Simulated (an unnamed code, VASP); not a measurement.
# Cu (Cu wire along [110], 8 atoms a period): VASP beside the unnamed code, part 2 of 2

Wanted: the spread between two codes on one cell, functional and k mesh. Of the first pair: The structure shown is the start of the unnamed-code relaxation below; VASP solves that cell, so the two are compared at the walk's first step.

VASP 6.6.1 and the unnamed code.

So far: Set-up; the unnamed code: relaxation, PBE; VASP: single point, PBE, start cell, pair 1.

## Step 3: VASP: single point, PBE, start cell, pair 1 (continued)

Level of this step: PBE; plane waves and PAW (Cu) (VASP).

Numbers of over 12 decimals in the logs are rounded to 6 here.

From OUTCAR (step 3):

```text
ion  position               nearest neighbor table
   1  0.326  0.285  0.000-   5 2.57   5 2.57   2 2.57
   2  0.326  0.500  0.000-   7 2.57   6 2.57   6 2.57   5 2.57   5 2.57   1 2.57
   3  0.674  0.285  0.000-   5 2.57   5 2.57   4 2.57
   4  0.674  0.500  0.000-   8 2.57   6 2.57   6 2.57   5 2.57   5 2.57   3 2.57
   5  0.500  0.392  0.500-   6 2.57   3 2.57   1 2.57   1 2.57   3 2.57   4 2.57   2 2.57   2 2.57
                             4 2.57
   6  0.500  0.608  0.500-   5 2.57   4 2.57   2 2.57   2 2.57   4 2.57   7 2.57   8 2.57   7 2.57
                             8 2.57
   7  0.326  0.715  0.000-   2 2.57   6 2.57   6 2.57
   8  0.674  0.715  0.000-   4 2.57   6 2.57   6 2.57

  LATTYP: Found a simple orthorhombic cell.
 ALAT       =     2.5667980000
 B/A-ratio  =     4.0634284428
 C/A-ratio  =     4.6493724867

 Subroutine GETGRP returns: Found  8 space group operations
 (whereof  4 operations were pure point group operations)

The static configuration has the point symmetry C_2v.
 The point group associated with its full space group is D_2h.

 Found     17 irreducible k-points:

   k-points           NKPTS =     17   k-points in BZ     NKDIM =     17   number of bands    NBANDS=     54

   dimension x,y,z NGX =    80 NGY =   90 NGZ =   20
   dimension x,y,z NGXF=   160 NGYF=  180 NGZF=   40

   ENCUT  =  520.0 eV  38.22 Ry    6.18 a.u.  19.39 22.19  4.77*2*pi/ulx,y,z

   NELECT =      88.0000    total number of electrons

 k-points in reciprocal lattice and weights: Automatic mesh
   0.00000000  0.00000000  0.00000000       0.031
   0.00000000  0.00000000  0.03125000       0.062
   0.00000000  0.00000000  0.06250000       0.062
   0.00000000  0.00000000  0.09375000       0.062
   0.00000000  0.00000000  0.12500000       0.062
   0.00000000  0.00000000  0.15625000       0.062
   0.00000000  0.00000000  0.18750000       0.062
   0.00000000  0.00000000  0.21875000       0.062
   0.00000000  0.00000000  0.25000000       0.062
[...]
0.00000000  0.00000000  0.46875000       0.062
   0.00000000  0.00000000  0.50000000       0.031

 average (electrostatic) potential at core
       1 -71.1656       2 -71.4951       3 -71.1656       4 -71.4951       5 -71.8307
       6 -71.8307       7 -71.1656       8 -71.1656

 E-fermi :  -0.6841

 k-point     1 :       0.0000    0.0000    0.0000
  band No.  band energies     occupation
    ...
     42      -1.9828      2.00000
     43      -1.9527      2.00000
     44      -1.9369      2.00000
     45      -1.7354      2.00000
     46      -0.9823      1.99488
     47      -0.6006      0.31709
     48      -0.1729      0.00007
     49       0.8035      0.00000
     50       0.8796      0.00000
     51       1.1474      0.00000
    ...

 k-point     2 :       0.0000    0.0000    0.0312
  band No.  band energies     occupation
    ...
     42      -1.9943      2.00000
     43      -1.9585      2.00000
     44      -1.9532      2.00000
     45      -1.7124      2.00000
     46      -0.9515      1.99053
     47      -0.5753      0.20384
     48      -0.1441      0.00004
     49       0.8340      0.00000
     50       0.9190      0.00000
     51       1.1816      0.00000
    ...

 k-point     3 :       0.0000    0.0000    0.0625
  band No.  band energies     occupation
    ...
     42      -2.0110      2.00000
     43      -1.9969      2.00000
     44      -1.9736      2.00000
     45      -1.6507      2.00000
     46      -0.8634      1.94610
     47      -0.5022      0.05129
     48      -0.0603      0.00001
     49       0.9240      0.00000
     50       1.0347      0.00000
     51       1.2824      0.00000
    ...

  Total       -3.6718700     -5.8589652     -6.5104558      0.0000000      0.0000000      0.0000000
  in kB      -18.4134788    -29.3811957    -32.6482528      0.0000000      0.0000000      0.0000000
  external PRESSURE =     -26.8143091 kB  Pullay stress =       0.0000000 kB

  energy-cutoff  :      520.00
  volume of cell :      319.49
      direct lattice vectors                 reciprocal lattice vectors
    10.430000000  0.000000000  0.000000000     0.095877277  0.000000000  0.000000000
     0.000000000 11.934000000  0.000000000     0.000000000  0.083794201  0.000000000
     0.000000000  0.000000000  2.566798000     0.000000000  0.000000000  0.389590455

 POSITION                                       TOTAL-FORCE (eV/Angst)
 -----------------------------------------------------------------------------------
      3.40000      3.40000      0.00000         0.372447      0.633345      0.000000
      3.40000      5.96680      0.00000         0.184122     -0.000000     -0.000000
      7.03000      3.40000      0.00000        -0.372447      0.633345     -0.000000
      7.03000      5.96680      0.00000        -0.184122     -0.000000     -0.000000
      5.21500      4.68340      1.28340         0.000000     -0.442009     -0.000000
      5.21500      7.25020      1.28340         0.000000      0.442009     -0.000000
      3.40000      8.53359      0.00000         0.372447     -0.633345     -0.000000
      7.03000      8.53359      0.00000        -0.372447     -0.633345     -0.000000
 -----------------------------------------------------------------------------------
    total drift:                               -0.000000     -0.000313     -0.000000

  FREE ENERGIE OF THE ION-ELECTRON SYSTEM (eV)
  ---------------------------------------------------
  free  energy   TOTEN  =       -23.5751613691 eV

  energy  without entropy=      -23.5513809882  energy(sigma->0) =      -23.56327118

 total charge
# of ion       s       p       d       tot
------------------------------------------
    1        0.439   0.152   9.250   9.840
    2        0.417   0.250   9.219   9.886
    3        0.439   0.152   9.250   9.840
    4        0.417   0.250   9.219   9.886
    5        0.428   0.343   9.175   9.945
    6        0.428   0.343   9.175   9.945
    7        0.439   0.152   9.250   9.840
    8        0.439   0.152   9.250   9.840
--------------------------------------------------
tot          3.444   1.793  73.786  79.023

[... 3 further parts left out ...]
```

## Step 4: Comparison

Known differences besides the potentials themselves: the data sets hold 152 valence electrons in the unnamed code (on its PAW soft_1 files) and 88 in VASP; the cutoff is 420 eV in the unnamed code and 520 eV in VASP. Total energies have different zeros and are not compared.

Forces (eV/Å; atoms numbered as in POSCAR):

```tsv
atom	unnamed code x, y, z	VASP x, y, z
Cu1	0.388, 0.660, 0.000	0.372, 0.633, 0.000
Cu2	0.214, 0.000, 0.000	0.184, 0.000, 0.000
Cu3	-0.388, 0.660, 0.000	-0.372, 0.633, 0.000
Cu4	-0.214, 0.000, 0.000	-0.184, 0.000, 0.000
Cu5	0.000, -0.442, 0.000	0.000, -0.442, 0.000
Cu6	0.000, 0.442, 0.000	0.000, 0.442, 0.000
Cu7	0.388, -0.660, 0.000	0.372, -0.633, 0.000
Cu8	-0.388, -0.660, 0.000	-0.372, -0.633, 0.000
```

The forces differ by 15 meV/Å r.m.s., which is 4.7 % of the r.m.s. force of 0.330 eV/Å (both taken over all components).

## Step 5: unnamed code: relaxation, PBE

This run makes the geometry at which the two programs are then compared. The cell compared in this pair holds 306.96 Å³, against 319.49 Å³ for the pair before.

The structure compared here is the end of the unnamed-code relaxation.

This is the run of step 2 again, met here at its other cell.

## Step 6: VASP: single point, PBE, cell relaxed in part, pair 2

The same cell, functional, mesh and smearing now go to VASP, with its own data sets.

Contents of INCAR:

```
SYSTEM = Cu
PREC = Accurate
ENCUT = 600
EDIFF = 1E-06
NELM = 120
ISMEAR = -1
SIGMA = 0.05
LREAL = .FALSE.
ALGO = Normal
GGA = PE
NBANDS = 54
LASPH = .TRUE.
LORBIT = 11
LWAVE = .FALSE.
LCHARG = .FALSE.
ISIF = 2
GGA_COMPAT = .FALSE.
KPAR = 2
```

Contents of POSCAR:

```
Cu
1.0
   10.4300000000      0.0000000000      0.0000000000
    0.0000000000     11.9340000000      0.0000000000
    0.0000000000      0.0000000000      2.4660854392
Cu
8
Direct
    0.3202871843      0.2998275431      0.0000000000
    0.3302281251      0.4999830414      0.0000000000
    0.6797128157      0.2998275431      0.0000000000
    0.6697718749      0.4999830414      0.0000000000
    0.5000000000      0.3854333682      0.5000000000
    0.5000000000      0.6145327145      0.5000000000
    0.3202871843      0.7001385397      0.0000000000
    0.6797128157      0.7001385397      0.0000000000
```

Contents of KPOINTS:

```
Automatic mesh
0
Gamma
1 1 32
0 0 0
```

PAW data sets: Cu (PBE family, release 64).

Started as:

```sh
mpirun -np 2 vasp_std
```

What it wrote:

```text
[... set-up lines as in an earlier step ...]
 entering main loop
       N       E                     dE             d eps       ncg     rms          rms(c)
DAV:   1     0.768142488585E+03    0.76814E+03   -0.39671E+04  1836   0.210E+03
DAV:   2     0.502602845680E+02   -0.71788E+03   -0.69841E+03  1836   0.413E+02
DAV:   3    -0.252186427755E+02   -0.75479E+02   -0.69961E+02  1982   0.191E+02
DAV:   4    -0.288096756463E+02   -0.35910E+01   -0.35343E+01  2118   0.527E+01
[...]
DAV:  19    -0.239370802550E+02   -0.80199E-06   -0.10635E-05  2168   0.483E-02    0.902E-03
DAV:  20    -0.239370788760E+02    0.13790E-05   -0.77782E-06  2108   0.352E-02    0.194E-03
DAV:  21    -0.239370785224E+02    0.35358E-06   -0.55910E-07  1162   0.854E-03
   1 F= -.23937079E+02 E0= -.23927165E+02  d E =-.198268E-01
```

OUTCAR, selected parts (step 6):

```text
  Total       -0.0159068     -0.0037343      0.4040084      0.0000000      0.0000000      0.0000000
  in kB       -0.0830264     -0.0194912      2.1087377      0.0000000      0.0000000      0.0000000
  external PRESSURE =       0.6687401 kB  Pullay stress =       0.0000000 kB

 POSITION                                       TOTAL-FORCE (eV/Angst)
 -----------------------------------------------------------------------------------
      3.34060      3.57814      0.00000        -0.016965     -0.026073     -0.000000
      3.44428      5.96680      0.00000        -0.020710     -0.000000      0.000000
      7.08940      3.57814      0.00000         0.016965     -0.026073      0.000000
      6.98572      5.96680      0.00000         0.020710     -0.000000      0.000000
      5.21500      4.59976      1.23304         0.000000     -0.000253      0.000000
      5.21500      7.33383      1.23304         0.000000      0.000253      0.000000
      3.34060      8.35545      0.00000        -0.016965      0.026073     -0.000000
      7.08940      8.35545      0.00000         0.016965      0.026073      0.000000
 -----------------------------------------------------------------------------------
    total drift:                                0.000000      0.000001     -0.000000

  FREE ENERGIE OF THE ION-ELECTRON SYSTEM (eV)
  ---------------------------------------------------
  free  energy   TOTEN  =       -23.9370785224 eV

  energy  without entropy=      -23.9172516775  energy(sigma->0) =      -23.92716510

[... 1 part as in an earlier step ...]

[... 2 further parts left out ...]
[key lines of the parts left out:]
E-fermi :  -0.5189
```

## Step 7: Differences

What differs besides the data sets and the points named for the pairs above, as far as they apply: the data sets hold 152 valence electrons in the unnamed code (on its PAW soft_1 files) and 88 in VASP; the cutoff is 420 eV in the unnamed code and 600 eV in VASP; the unnamed code's pressure holds a Pulay correction, VASP's none. Total energies have different zeros and are not compared.

Both answers:

```tsv
quantity	unnamed code	VASP	difference
pressure (GPa)	-0.07	0.07	-0.13
```

The largest component of a force difference here is 27 meV/Å.

## Step 8: Results

```
r.m.s. force difference (single point, PBE, start cell, pair 1)           : 4.7 % of the r.m.s. force
r.m.s. force difference (single point, PBE, cell relaxed in part, pair 2) : 15 meV/Å
```

In words: The r.m.s. force difference is 4.7 % of the r.m.s. force (single point, PBE, start cell, pair 1), beyond the 3 % picked in this series as the mark of a large difference. The data sets hold unlike numbers of valence electrons (152 in the unnamed code and 88 in VASP), so part of the differences may come from the potentials. What causes the difference of the single point, PBE, start cell, pair 1 pair stays open here. What causes the difference of the single point, PBE, cell relaxed in part, pair 2 pair stays open here. How closely two codes agree says nothing of how well the functional describes the real material.

[Lines on the potential files, build, host, timing and source positions are cut from VASP's logs without a mark.]

[Logs are printed without paths, hosts, clocks, repeated set-up lines and the standing remarks that a program may print on its own settings, such as how far it seeks lower states.]

[Hosts, paths, dates, database ids (printed as entryN), source tags and the programs' standing remarks are cut or masked in the printed files.]

[VASP runs that did not converge can be left out without a line of their own.]
